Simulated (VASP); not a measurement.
All values below come from SCAN meta-GGA, VASP's PBE PAW potentials (set 64) (plane waves; VASP).

VASP input:

**KPOINTS**
```
Automatic mesh
0
G
 10 10 10
```

File POSCAR:
```
Sn
1
    0.0000000000     3.2779800354     3.2779800354
    3.2779800354     0.0000000000     3.2779800354
    3.2779800354     3.2779800354     0.0000000000
Sn
2
Direct
  0.0000000000   0.0000000000   0.0000000000
  0.2500000000   0.2500000000   0.2500000000
```

### INCAR
```
EDIFF = 1E-7   ! SCF stop (eV)
LASPH = T   ! aspherical one-centre terms
LCHARG = F
PREC = Accurate
LREAL = F
SYSTEM = Sn
ISIF = 2
LMIXTAU = T
LWAVE = F
ENCUT = 520
ALGO = Normal
METAGGA = SCAN
SIGMA = 0.1   ! width (eV)
LMAXMIX = 4
ISMEAR = 1   ! Methfessel-Paxton
NELM = 100
```

POTCAR, in this order: Sn_d (PBE.64 set). Program: vasp_std.

The resulting files:

**OUTCAR**
```
 ion  position               nearest neighbor table
   1  0.000  0.000  0.000-   2 2.84   2 2.84   2 2.84   2 2.84
   2  0.250  0.250  0.250-   1 2.84   1 2.84   1 2.84   1 2.84
  LATTYP: Found a face centered cubic cell.
 ALAT       =     6.5559600708
 Subroutine PRICEL returns:
 Original cell was already a primitive cell.
 Subroutine GETGRP returns: Found 48 space group operations
The static configuration has the point symmetry T_d .
 The point group associated with its full space group is O_h .
The dynamic configuration has the point symmetry T_d .
 Subroutine INISYM returns: Found 48 space group operations
 Subroutine IBZKPT returns following result:
 Found     47 irreducible k-points:

 Following reciprocal coordinates:
            Coordinates               Weight
  0.000000  0.000000  0.000000      1.000000
  0.100000  0.000000  0.000000      8.000000
  0.200000  0.000000  0.000000      8.000000
  0.300000  0.000000  0.000000      8.000000
  0.400000  0.000000  0.000000      8.000000
  0.500000  0.000000  0.000000      4.000000
  0.100000  0.100000  0.000000      6.000000
  0.200000  0.100000  0.000000     24.000000
  0.300000  0.100000  0.000000     24.000000
  0.400000  0.100000  0.000000     24.000000
  0.500000  0.100000  0.000000     24.000000
 -0.400000  0.100000  0.000000     24.000000
 -0.300000  0.100000  0.000000     24.000000
 -0.200000  0.100000  0.000000     24.000000
 -0.100000  0.100000  0.000000     12.000000
  0.200000  0.200000  0.000000      6.000000
  0.300000  0.200000  0.000000     24.000000
  0.400000  0.200000  0.000000     24.000000
  0.500000  0.200000  0.000000     24.000000
 -0.400000  0.200000  0.000000     24.000000
 -0.300000  0.200000  0.000000     24.000000
 -0.200000  0.200000  0.000000     12.000000
  0.300000  0.300000  0.000000      6.000000
...
```

### OSZICAR
```
       N       E                     dE             d eps       ncg     rms          rms(c)
DAV:   1     0.145597824012E+03    0.14560E+03   -0.15410E+04  1694   0.223E+03
DAV:   2    -0.554063783619E+02   -0.20100E+03   -0.19910E+03  1696   0.452E+02
DAV:   3    -0.748428612575E+02   -0.19436E+02   -0.19345E+02  1934   0.150E+02
DAV:   4    -0.754568604564E+02   -0.61400E+00   -0.61327E+00  1892   0.296E+01
DAV:   5    -0.754811710001E+02   -0.24311E-01   -0.24309E-01  2304   0.548E+00    0.246E+00
DAV:   6    -0.716782738119E+02    0.38029E+01   -0.12060E+00  2018   0.202E+01    0.113E+00
DAV:   7    -0.713310448277E+02    0.34723E+00   -0.42360E-01  1780   0.772E+00    0.689E-01
DAV:   8    -0.716934445204E+02   -0.36240E+00   -0.46722E-01  1692   0.627E+00    0.375E-01
DAV:   9    -0.715792143752E+02    0.11423E+00   -0.10030E-01  1692   0.417E+00    0.377E-01
DAV:  10    -0.718130349645E+02   -0.23382E+00   -0.16014E-01  1692   0.525E+00    0.431E-01
DAV:  11    -0.715164453805E+02    0.29659E+00   -0.20286E-01  1692   0.549E+00    0.262E-01
DAV:  12    -0.717544025576E+02   -0.23796E+00   -0.35289E-01  1692   0.681E+00    0.249E-01
DAV:  13    -0.717337256803E+02    0.20677E-01   -0.35737E-02  1692   0.177E+00    0.312E-01
DAV:  14    -0.717675626069E+02   -0.33837E-01   -0.18124E-01  1700   0.547E+00    0.215E-01
DAV:  15    -0.717553614856E+02    0.12201E-01   -0.14801E-02  1692   0.167E+00    0.174E-01
DAV:  16    -0.717743869122E+02   -0.19025E-01   -0.19075E-01  1696   0.428E+00    0.102E-01
DAV:  17    -0.717743431723E+02    0.43740E-04   -0.58533E-03  1786   0.851E-01    0.987E-02
DAV:  18    -0.717765209130E+02   -0.21777E-02   -0.22960E-02  1692   0.165E+00    0.701E-02
DAV:  19    -0.717754075352E+02    0.11134E-02   -0.22953E-03  1692   0.435E-01    0.624E-02
DAV:  20    -0.717729094847E+02    0.24981E-02   -0.40518E-03  1692   0.807E-01    0.784E-02
DAV:  21    -0.717734203154E+02   -0.51083E-03   -0.63595E-03  1692   0.913E-01    0.690E-02
DAV:  22    -0.717751862869E+02   -0.17660E-02   -0.29444E-02  1692   0.197E+00    0.682E-02
DAV:  23    -0.717733771213E+02    0.18092E-02   -0.20096E-03  1692   0.478E-01    0.498E-02
DAV:  24    -0.717727603802E+02    0.61674E-03   -0.17955E-03  1692   0.521E-01    0.312E-02
DAV:  25    -0.717728152027E+02   -0.54822E-04   -0.37364E-05  1760   0.655E-02    0.353E-02
DAV:  26    -0.717727037572E+02    0.11145E-03   -0.58228E-04  1692   0.280E-01    0.386E-02
DAV:  27    -0.717727979076E+02   -0.94150E-04   -0.20207E-04  1692   0.162E-01    0.247E-02
DAV:  28    -0.717728587182E+02   -0.60811E-04   -0.42205E-05  1718   0.730E-02    0.234E-02
DAV:  29    -0.717729077685E+02   -0.49050E-04   -0.80335E-05  1692   0.105E-01    0.185E-02
DAV:  30    -0.717729727766E+02   -0.65008E-04   -0.15878E-05  1886   0.455E-02    0.165E-02
DAV:  31    -0.717729453899E+02    0.27387E-04   -0.12615E-05  1692   0.402E-02    0.153E-02
DAV:  32    -0.717728596548E+02    0.85735E-04   -0.10111E-04  1692   0.117E-01    0.848E-03
DAV:  33    -0.717728507145E+02    0.89403E-05   -0.19879E-05  1772   0.482E-02    0.686E-03
DAV:  34    -0.717728227470E+02    0.27967E-04   -0.20306E-05  1694   0.554E-02    0.452E-03
DAV:  35    -0.717728078029E+02    0.14944E-04   -0.10385E-05  1728   0.384E-02    0.169E-03
DAV:  36    -0.717728043422E+02    0.34607E-05   -0.11538E-05  1692   0.410E-02    0.115E-03
DAV:  37    -0.717727985611E+02    0.57811E-05   -0.83544E-07  1730   0.123E-02    0.104E-03
DAV:  38    -0.717727906345E+02    0.79266E-05   -0.87249E-07  1532   0.131E-02    0.167E-03
DAV:  39    -0.717727903968E+02    0.23772E-06   -0.56190E-07  1316   0.851E-03    0.142E-03
DAV:  40    -0.717727883264E+02    0.20704E-05   -0.80453E-07  1340   0.106E-02    0.585E-04
DAV:  41    -0.717727878618E+02    0.46460E-06   -0.51252E-07  1364   0.925E-03    0.390E-04
DAV:  42    -0.717727874031E+02    0.45877E-06   -0.36139E-08   876   0.257E-03    0.338E-04
DAV:  43    -0.717727865681E+02    0.83496E-06   -0.26679E-08   860   0.214E-03    0.293E-04
DAV:  44    -0.717727858010E+02    0.76709E-06   -0.38943E-08   846   0.225E-03    0.220E-04
DAV:  45    -0.717727853197E+02    0.48136E-06   -0.42177E-08   846   0.259E-03    0.129E-04
DAV:  46    -0.717727850284E+02    0.29128E-06   -0.11112E-08   846   0.136E-03    0.869E-05
DAV:  47    -0.717727848587E+02    0.16968E-06   -0.36488E-08   846   0.232E-03    0.542E-05
DAV:  48    -0.717727844126E+02    0.44614E-06   -0.11658E-08   846   0.140E-03    0.292E-05
DAV:  49    -0.717727844114E+02    0.11355E-08   -0.26428E-09   846   0.697E-04
   1 F= -.71772784E+02 E0= -.71772592E+02  d E =-.575980E-03
```

### OUTCAR
```
------------------------ aborting loop because EDIFF is reached ----------------------------------------
  FORCE on cell =-STRESS in cart. coord.  units (eV):
  Direction    XX          YY          ZZ          XY          YZ          ZX
  --------------------------------------------------------------------------------------
  Total       -0.0025317     -0.0025317     -0.0025317     -0.0000000     -0.0000000     -0.0000000
  in kB       -0.0575806     -0.0575806     -0.0575806     -0.0000000     -0.0000000     -0.0000000
  external PRESSURE =      -0.0575806 kB  Pullay stress =       0.0000000 kB
  volume of cell :       70.44
      direct lattice vectors                 reciprocal lattice vectors
     0.000000000  3.277980035  3.277980035    -0.152532961  0.152532961  0.152532961
     3.277980035  0.000000000  3.277980035     0.152532961 -0.152532961  0.152532961
     3.277980035  3.277980035  0.000000000     0.152532961  0.152532961 -0.152532961
 POSITION                                       TOTAL-FORCE (eV/Angst)
 -----------------------------------------------------------------------------------
      0.00000      0.00000      0.00000         0.000000      0.000000      0.000000
      1.63899      1.63899      1.63899        -0.000000     -0.000000     -0.000000
 -----------------------------------------------------------------------------------
    total drift:                                0.000000      0.000000      0.000000
  FREE ENERGIE OF THE ION-ELECTRON SYSTEM (eV)
  ---------------------------------------------------
  free  energy   TOTEN  =       -71.7727844114 eV

  energy  without entropy=      -71.7722084317  energy(sigma->0) =      -71.77259242
```
(Selected blocks of OUTCAR.)

The compound is Sn in the diamond structure, grey tin, stable below 13 °C. It was relaxed first.
